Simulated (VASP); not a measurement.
# Ca3Mg (I4/mmm) in VASP: notebook

Runs on Ca3Mg. Level: r2SCAN. Tasks: single point.

All numbers are computed with VASP 6.6.1; they aren't measurements. Logs are shortened: lines on timing, memory, paths and dates and some standing lists are left out, and cuts for length are marked.

## (1) The crystal as given

Symmetry: I4/mmm, No. 139, tetragonal system. Conventional cell: a = 5.065 Å, b = 5.065 Å, c = 9.815 Å, α = 90.00°, β = 90.00°, γ = 90.00°. Around Mg (site symmetry 4/mmm) lie 12 Ca at 3.53 to 3.58 Å. Ca (site symmetry 4/mmm) has 8 Ca at 3.53 Å and 4 Mg at 3.58 Å as nearest neighbours. Around Ca (site symmetry -4m2) lie 4 Mg at 3.53 Å and 8 Ca at 3.53 to 3.58 Å.

The cell was built by a generator and needn't be a form met in nature.

## (2) Single point, r2SCAN

POSCAR

```
Ca3Mg
1.0
    0.0000000000      5.0652680000      0.0000000000
    5.0652680000      0.0000000000      0.0000000000
    2.5326340000      2.5326340000     -4.9075160000
Mg Ca
1 3
Direct
    0.0000000000      0.0000000000      0.0000000000
    0.5000000000      0.5000000000      0.0000000000
    0.2500000000      0.7500000000      0.5000000000
    0.7500000000      0.2500000000      0.5000000000
```

INCAR.step1

```
SYSTEM = Ca3Mg
PREC = Accurate ; ENCUT = 520
ISMEAR = -1 ; SIGMA = 0.1
LREAL = .False. ; LASPH = .True.
NELM = 100 ; NBANDS = 24
GGA = PE ; ALGO = Normal
EDIFF = 1E-4 ; LWAVE = .True.
LCHARG = .False.
```

INCAR.step2

```
SYSTEM = Ca3Mg
PREC = Accurate ; ENCUT = 520
EDIFF = 1E-6 ; ISMEAR = -1
SIGMA = 0.1 ; LREAL = .False.
LASPH = .True. ; NELM = 100
ALGO = Normal ; ISIF = 2
LWAVE = .False. ; LCHARG = .False.
METAGGA = R2SCAN ; LMIXTAU = .True.
NBANDS = 24 ; ISTART = 1
```

KPOINTS

```
regular mesh
0
Gamma
  4 4 4
  0 0 0
```

Potentials or basis: VASP PAW PBE potentials, release 64 (Mg, Ca_sv).

Command:

```console
$ cat potpaw_PBE.64/Mg/POTCAR potpaw_PBE.64/Ca_sv/POTCAR > POTCAR
$ cp INCAR.step1 INCAR
$ mpirun -np 1 vasp_std > vasp.out
$ cp INCAR.step2 INCAR
$ mpirun -np 1 vasp_std > vasp.out
```

OUTCAR:

```text
SYSTEM = Ca3Mg
   PREC = Accurate
   ENCUT = 520
   EDIFF = 1E-6
   ISMEAR = -1
   LREAL = .False.
   LASPH = .True.
   NELM = 100
   ISIF = 2
   METAGGA = R2SCAN
   ISTART = 1

 ion  position               nearest neighbor table
   1  0.000  0.000  0.000-
   2  0.500  0.500  0.000-
   3  0.250  0.750  0.500-
   4  0.750  0.250  0.500-

  LATTYP: Found a body centered tetragonal cell.
 ALAT       =     5.0652680000
 C/A-ratio  =     1.9377122790

  Lattice vectors:

 A1 = (  -2.5326340000,   2.5326340000,   4.9075160000)
 A2 = (   2.5326340000,  -2.5326340000,   4.9075160000)
 A3 = (   2.5326340000,   2.5326340000,  -4.9075160000)

Analysis of symmetry for initial positions (statically):
=====================================================================
 Subroutine PRICEL returns:
 Original cell was already a primitive cell.

 Routine SETGRP: Setting up the symmetry group for a
 body centered tetragonal supercell.

 Subroutine GETGRP returns: Found 16 space group operations
 (whereof 16 operations were pure point group operations)
 out of a pool of 16 trial point group operations.

The static configuration has the point symmetry D_4h.

Analysis of symmetry for dynamics (positions and initial velocities):
=====================================================================
 Subroutine PRICEL returns:
 Original cell was already a primitive cell.

 Routine SETGRP: Setting up the symmetry group for a
 body centered tetragonal supercell.

 Subroutine GETGRP returns: Found 16 space group operations
 (whereof 16 operations were pure point group operations)
 out of a pool of 16 trial point group operations.

The dynamic configuration has the point symmetry D_4h.

 Subroutine INISYM returns: Found 16 space group operations
 (whereof 16 operations are pure point group operations),
 and found     1 'primitive' translations

----------------------------------------------------------------------------------------

                                     Primitive cell

  volume of cell :     125.9118

  direct lattice vectors                    reciprocal lattice vectors
     0.000000000  5.065268000  0.000000000     0.000000000  0.197422920  0.101884538
     5.065268000  0.000000000  0.000000000     0.197422920  0.000000000  0.101884538
     2.532634000  2.532634000 -4.907516000     0.000000000  0.000000000 -0.203769076

  length of vectors
     5.065268000  5.065268000  6.075539749     0.222162707  0.222162707  0.203769076

  position of ions in fractional coordinates (direct lattice)
     0.000000000  0.000000000  0.000000000
     0.500000000  0.500000000  0.000000000
     0.250000000  0.750000000  0.500000000
     0.750000000  0.250000000  0.500000000

  ion indices of the primitive-cell ions
   primitive index   ion index
                 1           1
                 2           2
                 3           3
                 4           4

----------------------------------------------------------------------------------------

 KPOINTS: regular mesh

Automatic generation of k-mesh.
 Grid dimensions read from file:
 generate k-points for:    4    4    4

 Generating k-lattice:

  Cartesian coordinates                     Fractional coordinates (reciprocal lattice)
     0.000000000  0.049355730  0.025471134     0.250000000  0.000000000  0.000000000
     0.049355730  0.000000000  0.025471134     0.000000000  0.250000000  0.000000000
     0.000000000  0.000000000 -0.050942269     0.000000000  0.000000000  0.250000000

  Length of vectors
     0.055540677  0.055540677  0.050942269

  Shift w.r.t. Gamma in fractional coordinates (k-lattice)
     0.000000000  0.000000000  0.000000000

 Subroutine IBZKPT returns following result:
 ===========================================

 Found     13 irreducible k-points:

 Following reciprocal coordinates:
            Coordinates               Weight
  0.000000  0.000000  0.000000      1.000000
  0.250000  0.000000 -0.000000      8.000000
  0.500000  0.000000 -0.000000      4.000000
  0.250000  0.250000 -0.000000      8.000000
  0.500000  0.250000 -0.000000     16.000000
 -0.250000  0.250000  0.000000      4.000000
  0.500000  0.500000 -0.000000      2.000000
  0.000000  0.000000  0.250000      2.000000
  0.500000  0.000000  0.250000      4.000000
 -0.250000  0.000000  0.250000      8.000000
  0.500000  0.500000  0.250000      2.000000
 -0.250000 -0.250000  0.250000      4.000000
  0.000000  0.000000  0.500000      1.000000
   k-points           NKPTS =     13   k-points in BZ     NKDIM =     13   number of bands    NBANDS=     24
   number of dos      NEDOS =    301   number of ions     NIONS =      4
   total plane-waves  NPLWV =  76800
   dimension x,y,z NGX =    40 NGY =   40 NGZ =   48
   dimension x,y,z NGXF=    80 NGYF=   80 NGZF=   96
   ions per type =               1   3
   NGX,Y,Z   is equivalent  to a cutoff of  13.13, 13.13, 13.13 a.u.
   NGXF,Y,Z  is equivalent  to a cutoff of  26.26, 26.26, 26.27 a.u.
 SYSTEM =  Ca3Mg
   PREC   = accura    normal or accurate (medium, high low for compatibility)
   ISTART =      1    job   : 0-new  1-cont  2-samecut
   ICHARG =      0    charge: 1-file 2-atom 10-const
   ISPIN  =      1    spin polarized calculation?
   LNONCOLLINEAR =      F non collinear calculations
   LSORBIT =      F    spin-orbit coupling
   LASPH  =      T    aspherical Exc in radial PAW
   ENCUT  =  520.0 eV  38.22 Ry    6.18 a.u.   9.42  9.42 11.30*2*pi/ulx,y,z
   NELM   =    100;   NELMIN=  2; NELMDL=  0     # of ELM steps
   EDIFF  = 0.1E-05   stopping-criterion for ELM
   LREAL  =      F    real-space projection
[... 7 lines left out ...]
   TEBEG  =    0.0;   TEEND  =   0.0 temperature during run
   PSTRESS=    0.0 pullay stress
   NELECT =      32.0000    total number of electrons
   NUPDOWN=      -1.0000    fix difference up-down
   EMIN   =  10.00;   EMAX   =-10.00  energy-range for DOS
   EFERMI =   0.00;   METHOD = LEGACY
   ISMEAR =    -1;   SIGMA  =   0.10  broadening in eV -4-tet -1-fermi 0-gaus
   EFERMI_NEDOS =   21; number of points for ismear=-14 and -15
   IALGO  =     38    algorithm
   IMIX   =      4    mixing-type and parameters
     AMIX     =   0.40;   BMIX     =  1.00
     AMIX_MAG =   1.60;   BMIX_MAG =  1.00
  volume/ion in A,a.u.               =      31.48       212.42
  Fermi-wavevector in a.u.,A,eV,Ry     =   1.036977  1.959603 14.630646  1.075322
  Thomas-Fermi vector in A             =   2.171394
   LORBIT       =      0    0 simple, 1 ext, 2 COOP (PROOUT), +10 PAW based schemes
   METAGGA = R2SCAN    functional components
   LHFCALC =     F    Hartree Fock is set to
   AEXX    =    0.0000 exact exchange contribution
   IVDW    =     0    specifies the selected vdW correction
   LEPSILON=     F    determine dielectric tensor
   LRPA    =     F    only Hartree local field effects (RPA)
 non-spin polarized calculation
  energy-cutoff  :      520.00
  volume of cell :      125.91
 maximum number of plane-waves:      3411
 NGX is ok and might be reduce to    40
   NGX = 19   NGY = 19   NGZ = 23

 number of electron      31.9999993 magnetization

 Free energy of the ion-electron system (eV)
  ---------------------------------------------------
  ext. energy  EPLUGINS =         0.00000000
  ---------------------------------------------------
  free energy    TOTEN  =       -25.02641259 eV

  energy without entropy =      -24.90393528  energy(sigma->0) =      -24.96517393

 E-fermi :   2.8009     XC(G=0):  -8.9352

 val. band max:        2.7933144480   @ k =   0.0000   0.0000   0.5000
 cond. band min:       2.8378700366   @ k =  -0.2500   0.2500   0.0000
 fundamental gap:      0.0445555886
 Fermi energy:         2.8008877937

 k-point     1 :       0.0000    0.0000    0.0000
  band No.  band energies     occupation
      1     -40.5912      2.00000
      2     -40.4841      2.00000
      3     -40.4602      2.00000
      4     -20.8487      2.00000
      5     -20.7264      2.00000
      6     -20.7264      2.00000
[... 16 lines left out ...]
     23       6.2106      0.00000
     24       6.5858      0.00000

 k-point     2 :       0.2500    0.0000   -0.0000
  band No.  band energies     occupation
      1     -40.5886      2.00000
      2     -40.4822      2.00000
      3     -40.4646      2.00000
      4     -20.8428      2.00000
      5     -20.7527      2.00000
      6     -20.7442      2.00000
[... 16 lines left out ...]
     23       6.0050      0.00000
     24       6.6930      0.00000

 k-point     3 :       0.5000    0.0000   -0.0000
  band No.  band energies     occupation
      1     -40.5861      2.00000
      2     -40.4754      2.00000
      3     -40.4739      2.00000
      4     -20.8321      2.00000
      5     -20.7611      2.00000
      6     -20.7505      2.00000
[... 16 lines left out ...]
     23       5.3538      0.00000
     24       5.9488      0.00000

 k-point     4 :       0.2500    0.2500   -0.0000
  band No.  band energies     occupation
      1     -40.5862      2.00000
      2     -40.4813      2.00000
      3     -40.4678      2.00000
      4     -20.8412      2.00000
      5     -20.7763      2.00000
      6     -20.7541      2.00000
[... 16 lines left out ...]
     23       5.7158      0.00000
     24       6.3286      0.00000

 k-point     5 :       0.5000    0.2500   -0.0000
  band No.  band energies     occupation
      1     -40.5853      2.00000
      2     -40.4753      2.00000
      3     -40.4746      2.00000
      4     -20.8538      2.00000
      5     -20.7808      2.00000
      6     -20.7437      2.00000
[... 154 lines left out ...]
 k-point    11 :       0.5000    0.5000    0.2500
  band No.  band energies     occupation
      1     -40.5845      2.00000
      2     -40.4753      2.00000
      3     -40.4753      2.00000
      4     -20.8759      2.00000
      5     -20.7627      2.00000
      6     -20.7626      2.00000
[... 16 lines left out ...]
     23       5.8130      0.00000
     24       5.8419      0.00000

 k-point    12 :      -0.2500   -0.2500    0.2500
  band No.  band energies     occupation
      1     -40.5846      2.00000
      2     -40.4829      2.00000
      3     -40.4679      2.00000
      4     -20.8157      2.00000
      5     -20.8023      2.00000
      6     -20.7447      2.00000
[... 16 lines left out ...]
     23       5.8531      0.00000
     24       6.3950      0.00000

 k-point    13 :       0.0000    0.0000    0.5000
  band No.  band energies     occupation
      1     -40.5847      2.00000
      2     -40.4905      2.00000
      3     -40.4604      2.00000
      4     -20.7978      2.00000
      5     -20.7978      2.00000
      6     -20.7746      2.00000
[... 16 lines left out ...]
     23       5.7877      0.00000
     24       6.5235      0.00000

------------------------ aborting loop because EDIFF is reached ----------------------------------------

  FORCE on cell =-STRESS in cart. coord.  units (eV):
  Direction    XX          YY          ZZ          XY          YZ          ZX
  --------------------------------------------------------------------------------------
  -------------------------------------------------------------------------------------
  Total        3.2474656      3.2474656      3.5765559      0.0000000      0.0000000      0.0000000
  in kB       41.3226873     41.3226873     45.5102284      0.0000000      0.0000000      0.0000000
  external PRESSURE =      42.7185344 kB  Pullay stress =       0.0000000 kB

 VOLUME and BASIS-vectors are now :
 -----------------------------------------------------------------------------
  energy-cutoff  :      520.00
  volume of cell :      125.91
      direct lattice vectors                 reciprocal lattice vectors
     0.000000000  5.065268000  0.000000000     0.000000000  0.197422920  0.101884538
     5.065268000  0.000000000  0.000000000     0.197422920  0.000000000  0.101884538
     2.532634000  2.532634000 -4.907516000     0.000000000  0.000000000 -0.203769076

 POSITION                                       TOTAL-FORCE (eV/Angst)
 -----------------------------------------------------------------------------------
      0.00000      0.00000      0.00000         0.000000      0.000000      0.000000
      2.53263      2.53263      0.00000         0.000000      0.000000      0.000000
      5.06527      2.53263     -2.45376        -0.000000     -0.000000      0.000000
      2.53263      5.06527     -2.45376         0.000000      0.000000      0.000000
 -----------------------------------------------------------------------------------
    total drift:                               -0.000000      0.000000      0.000000

  FREE ENERGIE OF THE ION-ELECTRON SYSTEM (eV)
  ---------------------------------------------------
  free  energy   TOTEN  =       -25.0264125913 eV

  energy  without entropy=      -24.9039352777  energy(sigma->0) =      -24.96517393
```

Run time: 1.9 min. Hardware: 1 thread of Intel Xeon Platinum 8375C at 2.90GHz (Ice Lake), shared host; peak memory 0.3 GiB.

What came out:

```yaml
Free_energy: -25.0264 eV
Pressure: 4.3 GPa
Band_gap_on_the_k_mesh: none (metal or under the smearing width)
```

Caveat: the PAW data sets were made with another functional, which shifts forces and pressure a little.

## (3) Single point, r2SCAN

POSCAR is that of step 2.

INCAR.step1

```
SYSTEM = Ca3Mg
PREC     = Accurate       ! precision mode
ENCUT    = 520            ! plane-wave cutoff, eV
ISMEAR   = -1             ! smearing method
SIGMA    = 0.1            ! smearing width, eV
LREAL    = .False.        ! projectors in reciprocal space
LASPH    = .True.         ! aspherical terms in the spheres
NELM     = 100            ! most SCF steps
NBANDS   = 24             ! bands
ISYM     = 0            
GGA      = PE             ! functional
ALGO     = Normal         ! electronic algorithm
EDIFF    = 1E-4           ! SCF threshold, eV
LWAVE    = .True.         ! write WAVECAR
LCHARG   = .False.        ! write CHGCAR
```

INCAR.step2

```
SYSTEM = Ca3Mg
PREC     = Accurate       ! precision mode
ENCUT    = 520            ! plane-wave cutoff, eV
EDIFF    = 1E-7           ! SCF threshold, eV
ISMEAR   = -1             ! smearing method
SIGMA    = 0.1            ! smearing width, eV
LREAL    = .False.        ! projectors in reciprocal space
LASPH    = .True.         ! aspherical terms in the spheres
NELM     = 100            ! most SCF steps
ALGO     = Normal         ! electronic algorithm
ISIF     = 2              ! what is computed and relaxed
LWAVE    = .False.        ! write WAVECAR
LCHARG   = .True.         ! write CHGCAR
METAGGA  = R2SCAN         ! meta-GGA
LMIXTAU  = .True.       
LELF     = .True.         ! ELF
LVHAR    = .True.       
NBANDS   = 24             ! bands
ISYM     = 0            
ISTART   = 1
```

KPOINTS

```
Automatic mesh
0
Gamma
  4 4 4
  0 0 0
```

Potentials or basis: VASP PAW PBE potentials, release 64 (Mg, Ca_sv).

Command:

```console
$ cat potpaw_PBE.64/Mg/POTCAR potpaw_PBE.64/Ca_sv/POTCAR > POTCAR
$ cp INCAR.step1 INCAR
$ mpirun -np 1 vasp_std > vasp.out
$ cp INCAR.step2 INCAR
$ mpirun -np 1 vasp_std > vasp.out
```

Wall time 8.1 min (1 thread of Intel Xeon Platinum 8375C at 2.90GHz (Ice Lake), shared host); peak memory 0.34 GiB.

It converged, with:

```
Free energy            : -25.0264 eV
Pressure               : 4.2 GPa
Band gap on the k mesh : none (metal or under the smearing width)
```

Stress tensor (GPa, compression positive):
```
4.09 0.00 0.00
0.00 4.09 0.00
0.00 0.00 4.51
```

Levels at points of the mesh, in eV from the Fermi level:
```csv
k point,band 12,band 13,band 14,band 15,band 16,band 17,band 18,band 19,band 20,band 21
"(0.00, 0.00, 0.00)",-23.33,-5.19,-0.50,-0.30,0.36,0.36,0.97,1.03,1.49,1.51
"(0.50, 0.00, 0.00)",-23.35,-3.41,-2.86,-0.77,-0.02,0.36,0.87,1.36,1.68,1.90
"(0.00, 0.50, 0.50)",-23.35,-3.41,-2.86,-0.77,-0.02,0.36,0.87,1.36,1.68,1.90
"(0.50, 0.00, 0.50)",-23.35,-3.41,-2.86,-0.77,-0.02,0.36,0.87,1.36,1.68,1.90
"(0.00, 0.50, 0.00)",-23.35,-3.41,-2.86,-0.77,-0.02,0.36,0.87,1.36,1.68,1.90
"(0.50, 0.50, 0.00)",-23.33,-2.68,-1.96,-0.96,-0.57,-0.50,-0.30,1.13,1.75,1.94
"(0.50, 0.50, 0.50)",-23.33,-2.68,-1.96,-0.96,-0.57,-0.50,-0.30,1.13,1.75,1.94
"(0.00, 0.00, 0.50)",-23.35,-3.73,-3.13,-0.83,-0.01,0.91,0.91,1.07,1.07,1.58
```

Caveat: the PAW data sets were made with another functional, which shifts forces and pressure a little.
